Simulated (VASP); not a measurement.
# LiVO2: structure and properties in VASP

What structure does LiVO2 take at this level, and what are its properties? The steps: magnetic order: ferromagnetic, magnetic order: antiferromagnetic, q = (0, 0, 1/2), magnetic order: antiferromagnetic, q = (1/2, 1/2, 1/2), magnetic order: antiferromagnetic, q = (1/2, 1/2, 0), the orders side by side, relaxing cell and atoms (r2SCAN), second relaxation, single point with fields (r2SCAN), band structure (r2SCAN) and total and projected DOS (r2SCAN). Left out of this account: 1 further run (phonons: its modes failed a check). The start is a cell from a database of measured crystal structures.

Method: r2SCAN, spin-polarised from a ferromagnetic start (one magnetic atom a cell); plane waves and PAW (Li_sv, V_sv, O), in the first sound run; inputs show where later runs differ, in VASP 6.6.1.

## Step 1: Set-up

Symmetry: R-3m, No. 166, trigonal system. Conventional cell: a = 2.837 Å, b = 2.837 Å, c = 14.773 Å, α = 90.00°, β = 90.00°, γ = 120.00°. Nearest to Li lie 6 O at 2.12 Å. V has 6 O at 1.98 Å nearest. O has 3 V at 1.98 Å and 3 Li at 2.12 Å nearest. Farther neighbours and most contacts between anions are not listed.

As a file:

```cif
data_structure
_symmetry_space_group_name_H-M 'R-3m:H'
_symmetry_Int_Tables_number 166
_cell_length_a 2.8373
_cell_length_b 2.8373
_cell_length_c 14.7734
_cell_angle_alpha 90.000
_cell_angle_beta 90.000
_cell_angle_gamma 120.000
_cell_volume 103.00
loop_
_atom_site_label
_atom_site_type_symbol
_atom_site_symmetry_multiplicity
_atom_site_Wyckoff_symbol
_atom_site_fract_x
_atom_site_fract_y
_atom_site_fract_z
_atom_site_occupancy
Li1 Li 3 a 0.00000 0.00000 0.00000 1
V1 V 3 b 0.33333 0.66667 0.16667 1
O1 O 6 c 0.00000 0.00000 0.24180 1
```

## Step 2: Magnetic order: ferromagnetic

The properties of a magnet depend on its order, so a few collinear patterns are compared first on the cell as listed, beginning with all moments parallel. r2SCAN adds the kinetic-energy density, costs more than a GGA and is run with LASPH.

The input, INCAR:

```
SYSTEM = LiVO2
PREC = Accurate
ENCUT = 650
EDIFF = 1E-06
NELM = 100
ISMEAR = 0
SIGMA = 0.05
LREAL = .FALSE.
ALGO = Normal
METAGGA = R2SCAN
LASPH = .TRUE.
NBANDS = 24
ISPIN = 2
MAGMOM = 0 2 0 0
LMAXMIX = 4
LORBIT = 11
LWAVE = .FALSE.
LCHARG = .FALSE.
KPAR = 8
ISIF = 2
```

The input, POSCAR:

```
LiVO2
1.0
   -2.8373000000      0.0000000000      0.0000000000
    1.4186500000     -2.4571738782      0.0000000000
    1.4186500000      0.8190579594      4.9244666667
Li V O
1 1 2
Direct
    0.0000000000      0.0000000000      0.0000000000
    0.0000000000      0.5000000000      0.5000000000
    0.4836000000      0.2418000000      0.7254000000
    0.5164000000      0.7582000000      0.2746000000
```

The input, KPOINTS:

```
Automatic mesh
0
Gamma
9 9 9
0 0 0
```

PAW data sets: Li_sv, V_sv and O (PBE family, release 64).

The run is started by

```console
> mpirun -np 8 vasp_std
```

Output:

```text
[banner, memory and clock lines left out]
running    8 mpi-ranks, on    1 nodes
 distrk:  each k-point on    1 cores,    8 groups
 distr:  one band on    1 cores,    1 groups

 POSCAR found type information on POSCAR LiV O
 POSCAR found :  3 types and       4 ions
|                                                                             |
|           W    W    AA    RRRRR   N    N  II  N    N   GGGG   !!!           |
|           W    W   A  A   R    R  NN   N  II  NN   N  G    G  !!!           |
|           W    W  A    A  R    R  N N  N  II  N N  N  G       !!!           |
|           W WW W  AAAAAA  RRRRR   N  N N  II  N  N N  G  GGG   !            |
|           WW  WW  A    A  R   R   N   NN  II  N   NN  G    G                |
|           W    W  A    A  R    R  N    N  II  N    N   GGGG   !!!           |
|                                                                             |
|     For optimal performance we recommend to set                             |
|       NCORE = 2 up to number-of-cores-per-socket                            |
|     NCORE specifies how many cores store one orbital (NPAR=cpu/NCORE).      |
|     This setting can greatly improve the performance of VASP for DFT.       |
|     The default, NCORE=1 might be grossly inefficient on modern             |
|     multi-core architectures or massively parallel machines. Do your        |
|     Unfortunately you need to use the default for GW and RPA                |
|     calculations (for HF NCORE is supported but not extensively tested      |
|     yet).                                                                   |
|                                                                             |

|                                                                             |
|               ----> ADVICE to this user running VASP <----                  |
|                                                                             |
|     You enforced a specific xc type in the INCAR file but a different       |
|     [... a line on the potential file left out ...]
|     I HOPE YOU KNOW WHAT YOU ARE DOING!                                     |
|                                                                             |

 LDA part: xc-table for (None), standard interpolation
 POSCAR, INCAR and KPOINTS ok, starting setup
 FFT: planning ... GRIDC
 FFT: planning ... GRID_SOFT
 FFT: planning ... GRID
 WAVECAR not read
 entering main loop
       N       E                     dE             d eps       ncg     rms          rms(c)
DAV:   1     0.312672117064E+03    0.31267E+03   -0.18007E+04  8160   0.154E+03
DAV:   2    -0.357654196419E+02   -0.34844E+03   -0.33181E+03  9392   0.435E+02
DAV:   3    -0.518879313049E+02   -0.16123E+02   -0.15962E+02 10120   0.102E+02
DAV:   4    -0.522656317275E+02   -0.37770E+00   -0.37715E+00 10584   0.138E+01
DAV:   5    -0.522700342912E+02   -0.44026E-02   -0.44022E-02  9760   0.145E+00    0.333E+01
DAV:   6    -0.381881051014E+02    0.14082E+02   -0.24900E+01  8944   0.556E+01    0.103E+01
DAV:   7    -0.385154984487E+02   -0.32739E+00   -0.43860E+00  8888   0.216E+01    0.100E+01
DAV:   8    -0.385450746394E+02   -0.29576E-01   -0.18194E-01  9688   0.352E+00    0.517E+00
DAV:   9    -0.385680300485E+02   -0.22955E-01   -0.10517E-01  9320   0.233E+00    0.138E+00
DAV:  10    -0.385807240026E+02   -0.12694E-01   -0.22574E-02  9496   0.128E+00    0.580E-01
DAV:  11    -0.385824318686E+02   -0.17079E-02   -0.53633E-03  9136   0.644E-01    0.280E-01
DAV:  12    -0.385833792380E+02   -0.94737E-03   -0.43796E-04  9856   0.206E-01    0.139E-01
DAV:  13    -0.385835817118E+02   -0.20247E-03   -0.32554E-04  8736   0.108E-01    0.537E-02
DAV:  14    -0.385836562218E+02   -0.74510E-04   -0.17652E-04  9824   0.569E-02    0.261E-02
DAV:  15    -0.385836710493E+02   -0.14827E-04   -0.40841E-05  9648   0.285E-02    0.204E-02
DAV:  16    -0.385836717309E+02   -0.68165E-06   -0.25109E-05  9800   0.295E-02    0.938E-03
DAV:  17    -0.385836738881E+02   -0.21572E-05   -0.25331E-06  7784   0.125E-02    0.344E-03
DAV:  18    -0.385836728067E+02    0.10814E-05   -0.47047E-07  4232   0.543E-03    0.138E-03
DAV:  19    -0.385836726078E+02    0.19896E-06   -0.61123E-08  4112   0.245E-03
   1 F= -.38583673E+02 E0= -.38582902E+02  d E =-.154203E-02  mag=     2.0000
```

It took 49 s on 8 MPI ranks of Intel Xeon 6975P-C (Granite Rapids), shared host; peak memory 2.5 GiB; 5.2 min of CPU time.

The logs omit lines about the potential files and the build; timing stands in the text.

From OUTCAR (step 2):

```text
ion  position               nearest neighbor table
   1  0.000  0.000  0.000-   4 2.12   3 2.12   4 2.12   3 2.12   4 2.12   3 2.12
   2  0.000  0.500  0.500-   4 1.98   3 1.98   4 1.98   3 1.98   4 1.98   3 1.98
   3  0.484  0.242  0.725-   2 1.98   2 1.98   2 1.98   1 2.12   1 2.12   1 2.12
   4  0.516  0.758  0.275-   2 1.98   2 1.98   2 1.98   1 2.12   1 2.12   1 2.12

  LATTYP: Found a trigonal (rhomboedric) cell.
 ALAT       =     5.1897780025
 COS(alpha) =     0.8505544600

 Subroutine GETGRP returns: Found 12 space group operations
 (whereof 12 operations were pure point group operations)

The static configuration has the point symmetry D_3d.

 Found     85 irreducible k-points:

   k-points           NKPTS =     85   k-points in BZ     NKDIM =     85   number of bands    NBANDS=     24

   dimension x,y,z NGX =    24 NGY =   24 NGZ =   48
   dimension x,y,z NGXF=    48 NGYF=   48 NGZF=   96

   ENCUT  =  650.0 eV  47.77 Ry    6.91 a.u.   5.90  5.90 10.79*2*pi/ulx,y,z

   NELECT =      28.0000    total number of electrons

 k-points in reciprocal lattice and weights: Automatic mesh
   0.00000000  0.00000000  0.00000000       0.001
   0.11111111  0.00000000  0.00000000       0.008
   0.22222222  0.00000000  0.00000000       0.008
   0.33333333  0.00000000  0.00000000       0.008
   0.44444444  0.00000000  0.00000000       0.008
   0.00000000  0.11111111  0.00000000       0.008
   0.11111111  0.11111111  0.00000000       0.016
   0.22222222  0.11111111  0.00000000       0.016
   0.33333333  0.11111111  0.00000000       0.016
[...]
0.00000000  0.00000000  0.44444444       0.003
   0.11111111  0.00000000  0.44444444       0.008

 average (electrostatic) potential at core
       1 -61.6770       2 -77.9221       3 -72.3872       4 -72.3872

 E-fermi :   7.8918

 spin component 1
 k-point     1 :       0.0000    0.0000    0.0000
  band No.  band energies     occupation
    ...
     12       4.1998      1.00000
     13       4.1999      1.00000
     14       6.4376      1.00000
     15       6.4377      1.00000
     16       7.8858      0.56689
     17      11.0739      0.00000
     18      11.0741      0.00000
     19      12.6293      0.00000
     20      14.8652      0.00000
     21      19.7583      0.00000
    ...

 k-point     2 :       0.1111    0.0000    0.0000
  band No.  band energies     occupation
    ...
     11       3.3820      1.00000
     12       3.8426      1.00000
     13       3.9001      1.00000
     14       6.5653      1.00000
     15       6.7462      1.00000
     16       7.9405      0.08400
     17      10.8013      0.00000
     18      11.0315      0.00000
     19      13.1537      0.00000
     20      15.6731      0.00000
    ...

 k-point     3 :       0.2222    0.0000    0.0000
  band No.  band energies     occupation
    ...
     11       1.9088      1.00000
     12       3.4141      1.00000
     13       3.7738      1.00000
     14       6.5686      1.00000
     15       7.2652      1.00000
     16       8.0747      0.00000
     17      10.7012      0.00000
     18      11.0233      0.00000
     19      14.1169      0.00000
     20      17.2082      0.00000
    ...

 k-point     4 :       0.3333    0.0000    0.0000
  band No.  band energies     occupation
    ...
     11       1.8283      1.00000
     12       3.1370      1.00000
     13       3.2525      1.00000
     14       6.3370      1.00000
     15       7.6520      1.00000
     16       8.2732      0.00000
     17      11.1257      0.00000
     18      11.1665      0.00000
     19      14.4228      0.00000
     20      18.3664      0.00000
    ...

 k-point     5 :       0.4444    0.0000    0.0000
  band No.  band energies     occupation
    ...
     11       1.9108      1.00000
     12       2.7819      1.00000
     13       3.0671      1.00000
     14       6.0355      1.00000
     15       7.8604      0.81225
     16       8.4922      0.00000
     17      11.3315      0.00000
     18      11.5878      0.00000
     19      14.0802      0.00000
     20      18.7988      0.00000
    ...

 k-point     6 :       0.0000    0.1111    0.0000
  band No.  band energies     occupation
    ...
     11       3.4264      1.00000
     12       3.8460      1.00000
     13       3.8782      1.00000
     14       6.5587      1.00000
     15       6.7546      1.00000
     16       7.9383      0.09382
     17      10.7788      0.00000
     18      11.0553      0.00000
     19      13.1434      0.00000
     20      15.6447      0.00000
    ...

  Total        3.3612824      3.3612824      0.8010147      0.0000000      0.0000000     -0.0000000
  in kB      156.8610908    156.8610908     37.3809824      0.0000000      0.0000000     -0.0000000
  external PRESSURE =     117.0343880 kB  Pullay stress =       0.0000000 kB

  energy-cutoff  :      650.00
  volume of cell :       34.33
      direct lattice vectors                 reciprocal lattice vectors
    -2.837300000  0.000000000  0.000000000    -0.352447750 -0.203485803  0.135378450
     1.418650000 -2.457173878  0.000000000     0.000000000 -0.406971606  0.067689225
     1.418650000  0.819057959  4.924466667     0.000000000  0.000000000  0.203067676

 POSITION                                       TOTAL-FORCE (eV/Angst)
 -----------------------------------------------------------------------------------
      0.00000      0.00000      0.00000        -0.000000      0.000000      0.000000
      1.41865     -0.81906      2.46223         0.000000     -0.000000      0.000000
     -0.00000      0.00000      3.57221        -0.000000      0.000000      0.985145
      0.00000     -1.63812      1.35226        -0.000000     -0.000000     -0.985145
 -----------------------------------------------------------------------------------
    total drift:                                0.000000     -0.000000      0.000000

  FREE ENERGIE OF THE ION-ELECTRON SYSTEM (eV)
  ---------------------------------------------------
  free  energy   TOTEN  =       -38.5836726078 eV

  energy  without entropy=      -38.5821305769  energy(sigma->0) =      -38.58290159

 total charge
# of ion       s       p       d       tot
------------------------------------------
    1        2.012   0.015   0.000   2.028
    2        2.242   6.288   3.083  11.613
    3        1.557   3.565   0.000   5.123
    4        1.557   3.565   0.000   5.123
--------------------------------------------------
tot          7.369  13.434   3.083  23.886

 magnetization (x)
# of ion       s       p       d       tot
------------------------------------------
    1       -0.000  -0.000   0.000  -0.000
    2        0.016   0.014   1.790   1.820
    3        0.001   0.025   0.000   0.026
    4        0.001   0.025   0.000   0.026
--------------------------------------------------
tot          0.018   0.064   1.790   1.872

[... 6 further parts left out ...]
```

The PAW data sets were made with PBE, which is usual practice but a small mismatch for other functionals. At this level the cell is under a pressure of 11.7 GPa, so at these settings it is away from equilibrium.

This step gave:

```
SCF cycles                                        : 19
electrons                                         : 28
bands                                             : 24
irreducible k-points                              : 85
symmetry operations                               : 12
free energy (TOTEN)                               : -38.58 eV
energy at zero smearing                           : -38.58 eV
Fermi energy                                      : 7.892 eV
pressure                                          : 11.70 GPa
moment of the cell, from the last line of the log : 2 μB
metallic                                          : yes
```

Spin moment in the PAW sphere by atom:

```
atom  spin moment in the PAW sphere (μB)
 Li1                                0.00
  V2                                1.82
  O3                                0.03
  O4                                0.03
```

Force by atom:

```
atom  x (eV/Å)  y (eV/Å)  z (eV/Å)   size
 Li1     0.000     0.000     0.000  0.000
  V2     0.000     0.000     0.000  0.000
  O3     0.000     0.000     0.985  0.985
  O4     0.000     0.000    -0.985  0.985
```

The run ends ferromagnetic with a largest moment of 1.82 μB, and the mesh shows no gap.

(Continued in part 2 of 6.)

[Lines on the potential files, build, host, timing and source positions are cut from VASP's logs without a mark.]

[Logs are printed without paths, hosts, clocks, repeated set-up lines and the standing remarks that a program may print on its own settings, such as how far it seeks lower states.]

[Hosts, paths, dates, database ids (printed as entryN), source tags and the programs' standing remarks are cut or masked in the printed files.]

[A measured line is paired with the nearest computed mode of its activity, which favours agreement.]

[In band tables of VASP the shares of atoms and orbitals are scaled to a sum of 1 inside the atoms' spheres.]
